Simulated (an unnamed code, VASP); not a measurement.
# AlP5O14 (glassy 83P2O5-17Al2O3 (mol %)) in two plane-wave programs, part 2 of 3

One calculation is typed for both programs; each brings its own data sets. How far apart do they land? Of the first pair: The structure shown is the start of the unnamed-code relaxation below; VASP solves that cell, so the two are compared at the walk's first step.

VASP 6.6.1 and the unnamed code.

So far: The structure; the unnamed code: relaxation, PBE.

## Step 3: VASP: single point, PBE, start cell, pair 1

Level of this step: PBE; plane waves and PAW (P, Al, O) (VASP).

The same cell, functional, mesh and smearing now go to VASP, with its own data sets.

Lines of VASP's logs that name or quote its potential files are left out.

The input, INCAR:

```
SYSTEM = AlP5O14
PREC = Accurate
ENCUT = 520
EDIFF = 1E-06
NELM = 120
ISMEAR = -1
SIGMA = 0.05
LREAL = Auto
ALGO = Normal
GGA = PE
NBANDS = 280
LORBIT = 11
LWAVE = .FALSE.
LCHARG = .FALSE.
ISIF = 2
LASPH = .TRUE.
GGA_COMPAT = .FALSE.
EFERMI = MIDGAP
NCORE = 2
```

The input, POSCAR:

```
AlP5O14
1.0
   10.1378800000      0.0000000000      0.0000000000
    0.0000000000     10.1378800000      0.0000000000
    0.0000000000      0.0000000000     10.1378800000
P Al O
20 4 56
Direct
    0.8956409032      0.8335174612      0.9071916416
    0.9459176869      0.3680651182      0.4001921506
    0.8207238594      0.6088945618      0.7082545858
    0.2121942655      0.4479832075      0.0596574432
    0.0490141923      0.6966939834      0.1473286328
    0.5534095886      0.2487305038      0.0018840231
    0.8692744440      0.9633966865      0.3748022269
    0.3187648700      0.6435566410      0.6193997167
    0.3900322355      0.8875326991      0.7930158968
    0.5327346546      0.2948348175      0.4169510785
    0.2501015992      0.3802767443      0.7552565231
    0.7639664309      0.1880669331      0.2127269212
    0.8202109317      0.0389923732      0.6701894282
    0.9533452753      0.3226512841      0.7030858523
    0.9280539916      0.3296448567      0.0208524859
    0.4749020505      0.8959664151      0.2986719117
    0.1511459990      0.0139674173      0.9457401350
    0.2469747127      0.3182815342      0.3409292673
    0.5241135227      0.5974917833      0.3974696879
    0.5128685682      0.5329812545      0.0938263227
    0.6068823068      0.8274313762      0.0202507822
    0.1758059871      0.0024364068      0.2699775495
    0.5182839016      0.1624402735      0.7015174770
    0.8356974042      0.6644781749      0.4003203826
    0.1260224031      0.1304316090      0.8554352587
    0.1942122022      0.6921368176      0.5651871989
    0.2811041362      0.4043646206      0.4664584706
    0.1055151570      0.3581715309      0.7146957747
    0.5830015743      0.6525526047      0.0430070192
    0.8643621743      0.6742829862      0.5780991687
    0.5944832647      0.2412634594      0.8600121524
    0.7669059014      0.8624781513      0.9823848773
    0.2642268403      0.9252328889      0.8834490051
    0.1921802191      0.1712685492      0.3418564828
    0.2393597083      0.4082707627      0.9117093515
    0.4054102041      0.2744064834      0.3381476206
    0.8419511772      0.0045374378      0.5200396927
    0.5533010846      0.9778375755      0.3891642040
    0.6407947224      0.2453076975      0.3125209610
    0.8369797236      0.8263266087      0.3559817240
    0.5029947090      0.8589468410      0.8859840519
    0.1323945440      0.5792828481      0.0834987197
    0.6722510032      0.0508982154      0.6924031454
    0.8890912104      0.1700059579      0.6951058801
    0.5518510773      0.2269508023      0.5477575193
    0.6606312168      0.6526512446      0.4047887724
    0.2947361776      0.5224070516      0.7098426890
    0.4317076154      0.6230987149      0.5215982040
    0.4157082151      0.1953761536      0.0164728720
    0.9519445880      0.3253244268      0.5474418715
    0.1306486169      0.8114122479      0.1865084219
    0.5043658043      0.5417108902      0.2467182488
    0.3324659594      0.9475945661      0.2913528272
    0.1641566087      0.0569744365      0.0871483979
    0.3678875662      0.5324683267      0.0537094540
    0.7935781445      0.0450784582      0.2677976066
    0.6766799370      0.6081547621      0.7247175938
    0.9604177599      0.7407959060      0.0293947058
    0.5369268526      0.8922970088      0.1588103233
    0.6504910297      0.1784692658      0.0960851776
    0.8589567050      0.4843024380      0.3984462235
    0.5489116068      0.4403386112      0.4378726124
    0.8755084890      0.7002351576      0.8187214684
    0.4114962892      0.0103374670      0.7154257103
    0.3547388606      0.2818537998      0.7233366345
    0.8354212123      0.4381488043      0.0635537213
    0.9724616981      0.6422151377      0.2592849787
    0.4657581269      0.7491803020      0.3401204197
    0.8744826334      0.2106752102      0.0921297155
    0.0098738592      0.9900590656      0.3450918733
    0.9210801469      0.3163580551      0.8694224039
    0.8745319534      0.4657975829      0.7079685299
    0.8710400991      0.2683993103      0.3111794576
    0.5608075850      0.3948853212      0.0502471917
    0.0225885491      0.9267618082      0.9298492387
    0.3646719038      0.7622007757      0.7104838487
    0.0694030705      0.3659936792      0.0622714019
    0.0841891993      0.3749896428      0.3506847585
    0.8678934846      0.9313485660      0.7682769968
    0.2531101177      0.3907227152      0.1964809211
```

The input, KPOINTS:

```
Automatic mesh
0
Gamma
1 1 1
0 0 0
```

Potentials, in the order of the species: P, Al and O (PBE family, release 64).

The run is started by

```sh
> mpirun -np 8 vasp_gam
```

Numbers of over 12 decimals in the logs are rounded to 6 here.

What it wrote:

```text
[banner, memory and clock lines left out]
running    8 mpi-ranks, on    1 nodes
[...]
LDA part: xc-table for (Slater+PW92), standard interpolation
 POSCAR, INCAR and KPOINTS ok, starting setup
[...]
entering main loop
       N       E                     dE             d eps       ncg     rms          rms(c)
DAV:   1     0.433737547290E+04    0.43374E+04   -0.27446E+05   568   0.159E+03
DAV:   2    -0.290134193605E+03   -0.46275E+04   -0.44826E+04   688   0.392E+02
DAV:   3    -0.637963322627E+03   -0.34783E+03   -0.34514E+03   664   0.116E+02
DAV:   4    -0.645439871137E+03   -0.74765E+01   -0.74394E+01   688   0.179E+01
[...]
DAV:  17    -0.556734462689E+03    0.17512E-04   -0.74256E-05   680   0.361E-02    0.151E-02
DAV:  18    -0.556734465005E+03   -0.23164E-05   -0.41476E-05   648   0.158E-02    0.997E-03
DAV:  19    -0.556734464424E+03    0.58161E-06   -0.23520E-06   472   0.414E-03
   1 F= -.55673446E+03 E0= -.55673446E+03  d E =-.642579E-05
```

OUTCAR, selected parts (step 3):

```text
  FREE ENERGIE OF THE ION-ELECTRON SYSTEM (eV)
  ---------------------------------------------------
  free  energy   TOTEN  =      -556.7344644238 eV

  energy  without entropy=     -556.7344579980  energy(sigma->0) =     -556.73446121

[... 1 further part left out ...]
```

The run ends at a pressure of 0.49 GPa, with forces up to 6.3 eV/Å.

## Step 4: Comparison

Known differences besides the potentials themselves: the cutoff is 420 eV in the unnamed code and 520 eV in VASP (PREC = Accurate, projectors in real space). Total energies have different zeros and are not compared.

Forces on 10 of the 80 atoms, those with the largest forces and the largest differences (eV/Å; atoms numbered as in POSCAR):

| atom | unnamed code x, y, z | VASP x, y, z |
| --- | --- | --- |
| P3 | -3.023, 2.238, -2.880 | -2.969, 2.211, -2.844 |
| P6 | -4.988, -1.836, -0.622 | -4.834, -1.780, -0.604 |
| P7 | 2.333, 1.240, -0.354 | 2.301, 1.071, -0.403 |
| P8 | -3.466, 1.844, -2.417 | -3.356, 1.822, -2.375 |
| P13 | -3.316, -1.767, 1.948 | -3.269, -1.731, 1.911 |
| P15 | -1.617, 6.260, 0.133 | -1.551, 6.121, 0.113 |
| P17 | -1.102, 3.810, -1.940 | -1.125, 3.712, -1.909 |
| P18 | -0.702, -0.565, 4.122 | -0.731, -0.577, 3.953 |
| O40 | -1.593, -0.937, -0.641 | -1.524, -0.694, -0.577 |
| O69 | 0.000, -4.865, 1.180 | 0.029, -4.706, 1.133 |

The forces differ by 53 meV/Å r.m.s., which is 3.8 % of the r.m.s. force of 1.396 eV/Å (both taken over all components).

## Step 5: unnamed code: relaxation, PBE

The two programs are compared at the cell with which this relaxation starts, whose forces are those of its first step. This pair takes another composition, Al4P19O56, with 79 atoms.

The structure compared here is the start of the unnamed-code relaxation; VASP solves that cell, so the two are compared at the walk's first step.

The input, input.yaml:

```yaml
crystal:
  lattice:
    - [10.13788, 0.0, 0.0]
    - [0.0, 10.13788, 0.0]
    - [0.0, 0.0, 10.13788]
  atoms:
    - { symbol: P, position: [0.89461, 0.79279, 0.93625] }
    - { symbol: P, position: [0.94584, 0.39535, 0.40477] }
    - { symbol: P, position: [0.82433, 0.61617, 0.71133] }
    - { symbol: P, position: [0.20348, 0.44837, 0.08157] }
    - { symbol: P, position: [0.0395, 0.69714, 0.17336] }
    - { symbol: P, position: [0.53974, 0.24503, 0.00853] }
    - { symbol: P, position: [0.87677, 0.9874, 0.37042] }
    - { symbol: P, position: [0.32854, 0.66091, 0.62275] }
    - { symbol: P, position: [0.38472, 0.89796, 0.80506] }
    - { symbol: P, position: [0.25883, 0.39466, 0.77245] }
    - { symbol: P, position: [0.77732, 0.2127, 0.21971] }
    - { symbol: P, position: [0.8165, 0.06229, 0.65122] }
    - { symbol: P, position: [0.96128, 0.33291, 0.70701] }
    - { symbol: P, position: [0.93667, 0.3418, 0.02056] }
    - { symbol: P, position: [0.46392, 0.86775, 0.30212] }
    - { symbol: P, position: [0.13166, 0.99721, 0.91251] }
    - { symbol: P, position: [0.28042, 0.27584, 0.32604] }
    - { symbol: P, position: [0.52025, 0.59795, 0.38503] }
    - { symbol: P, position: [0.49124, 0.53287, 0.08357] }
    - { symbol: Al, position: [0.59532, 0.81508, 0.02281] }
    - { symbol: Al, position: [0.17268, 0.98743, 0.22443] }
    - { symbol: Al, position: [0.51603, 0.16298, 0.71361] }
    - { symbol: Al, position: [0.83058, 0.67115, 0.41667] }
    - { symbol: O, position: [0.11803, 0.09531, 0.80815] }
    - { symbol: O, position: [0.20426, 0.7042, 0.56437] }
    - { symbol: O, position: [0.271, 0.33555, 0.45762] }
    - { symbol: O, position: [0.1224, 0.36939, 0.70027] }
    - { symbol: O, position: [0.56372, 0.64518, 0.01743] }
    - { symbol: O, position: [0.87965, 0.67757, 0.5869] }
    - { symbol: O, position: [0.59474, 0.21344, 0.87096] }
    - { symbol: O, position: [0.75586, 0.8459, 0.95224] }
    - { symbol: O, position: [0.24233, 0.88581, 0.8703] }
    - { symbol: O, position: [0.20577, 0.156, 0.28318] }
    - { symbol: O, position: [0.22363, 0.41491, 0.92364] }
    - { symbol: O, position: [0.4402, 0.24188, 0.30965], spin: 0.6 }
    - { symbol: O, position: [0.85087, 0.08063, 0.4932] }
    - { symbol: O, position: [0.51873, 0.91781, 0.42693] }
    - { symbol: O, position: [0.6772, 0.25783, 0.35472], spin: 0.6 }
    - { symbol: O, position: [0.81853, 0.85339, 0.39032] }
    - { symbol: O, position: [0.48679, 0.89123, 0.91365] }
    - { symbol: O, position: [0.11377, 0.57659, 0.10488] }
    - { symbol: O, position: [0.66927, 0.07386, 0.67136] }
    - { symbol: O, position: [0.87386, 0.20077, 0.7133] }
    - { symbol: O, position: [0.52296, 0.23262, 0.54989], spin: 0.6 }
    - { symbol: O, position: [0.65407, 0.66087, 0.39523] }
    - { symbol: O, position: [0.30825, 0.53569, 0.72595] }
    - { symbol: O, position: [0.45159, 0.62782, 0.5388] }
    - { symbol: O, position: [0.41458, 0.18203, 0.04493] }
    - { symbol: O, position: [0.96255, 0.32049, 0.54298] }
    - { symbol: O, position: [0.13136, 0.81167, 0.17109] }
    - { symbol: O, position: [0.53322, 0.51142, 0.22824] }
    - { symbol: O, position: [0.33343, 0.92655, 0.25585] }
    - { symbol: O, position: [0.15523, 0.03844, 0.05373] }
    - { symbol: O, position: [0.34018, 0.55619, 0.06325] }
    - { symbol: O, position: [0.78795, 0.05896, 0.25533] }
    - { symbol: O, position: [0.68431, 0.62096, 0.74641] }
    - { symbol: O, position: [0.92045, 0.71896, 0.07051] }
    - { symbol: O, position: [0.56278, 0.86743, 0.18223] }
    - { symbol: O, position: [0.64917, 0.22243, 0.12457] }
    - { symbol: O, position: [0.82929, 0.48867, 0.41822] }
    - { symbol: O, position: [0.53109, 0.44498, 0.44324], spin: 0.6 }
    - { symbol: O, position: [0.91802, 0.68614, 0.828] }
    - { symbol: O, position: [0.40335, 0.02132, 0.72332] }
    - { symbol: O, position: [0.3614, 0.2918, 0.75288] }
    - { symbol: O, position: [0.85023, 0.45568, 0.04751] }
    - { symbol: O, position: [0.96894, 0.66928, 0.29905] }
    - { symbol: O, position: [0.42333, 0.70288, 0.31434] }
    - { symbol: O, position: [0.87703, 0.20786, 0.08088] }
    - { symbol: O, position: [0.01885, 0.99258, 0.32602] }
    - { symbol: O, position: [0.97734, 0.31671, 0.87421] }
    - { symbol: O, position: [0.87868, 0.46534, 0.72018] }
    - { symbol: O, position: [0.89663, 0.28001, 0.29973] }
    - { symbol: O, position: [0.53455, 0.40619, 0.00513] }
    - { symbol: O, position: [0.00261, 0.89816, 0.92588] }
    - { symbol: O, position: [0.39632, 0.76447, 0.72562] }
    - { symbol: O, position: [0.07993, 0.34391, 0.08978] }
    - { symbol: O, position: [0.07114, 0.44195, 0.35009] }
    - { symbol: O, position: [0.88412, 0.94472, 0.70152] }
    - { symbol: O, position: [0.28044, 0.38351, 0.20037] }
magnetization:
  spin_polarized: true
kpoints:
  mp_grid: { grid: [1, 1, 1] }
hamiltonian:
  xc: pbe
  pseudopotentials: { kind: paw, paw: { folder: soft_1 } }
scf:
  occupations: { method: fermi_dirac, width: 0.025 }
  lower_state_search: "off"
output:
  forces: true
  eigenvalues: true
relax:
  f_tol: 0.05
  max_steps: 90
```

The run is started by

```sh
> dft run input.yaml --threads 4 --pin off --max-ram 8192MiB --backend cpu --events-out ev --progress --plain --runs-dir out
```

What it wrote:

```text
[...]
Crystal: 79 atoms, lattice volume = 1041.937 Å³
Basis set: ecut = 420 eV, 20341 PW (Γ), exchange–correlation on 144×144×144 points (8 copies of the dense FFT grid, shifted against one another)
Bands: 302, of which v1, the nominal top of the filled ones, is band 222 counted from 1 (221 counted from 0)
Symmetry: 1 space group operations
[...]
k-points: 1
[...]
Starting moments: Σ|m| = 2.4 μB on 4 of 79 sites
[...]
- { symbol: O, position: [0.189150, 0.654130, 0.541567] }
    - { symbol: O, position: [0.251092, 0.323762, 0.463239] }
    - { symbol: O, position: [0.107082, 0.387071, 0.716426] }
    - { symbol: O, position: [0.585841, 0.616575, 0.014075] }
    - { symbol: O, position: [0.869535, 0.676579, 0.597215] }
    - { symbol: O, position: [0.566257, 0.194406, 0.862656] }
    - { symbol: O, position: [0.778980, 0.836798, 0.949742] }
[...]
- { symbol: O, position: [0.077929, 0.345836, 0.104915] }
    - { symbol: O, position: [0.094751, 0.449065, 0.396466] }
    - { symbol: O, position: [0.824325, 0.952747, 0.705929] }
    - { symbol: O, position: [0.284072, 0.380515, 0.214883] }
```

The job ended after 12 min (4 threads of Arm Neoverse V1, shared host; peak memory 1.9 GiB).

[end of part 2 of 3]

[Lines on the potential files, build, host, timing and source positions are cut from VASP's logs without a mark.]

[Logs are printed without paths, hosts, clocks, repeated set-up lines and the standing remarks that a program may print on its own settings, such as how far it seeks lower states.]

[Hosts, paths, dates, database ids (printed as entryN), source tags and the programs' standing remarks are cut or masked in the printed files.]

[VASP runs that did not converge can be left out without a line of their own.]
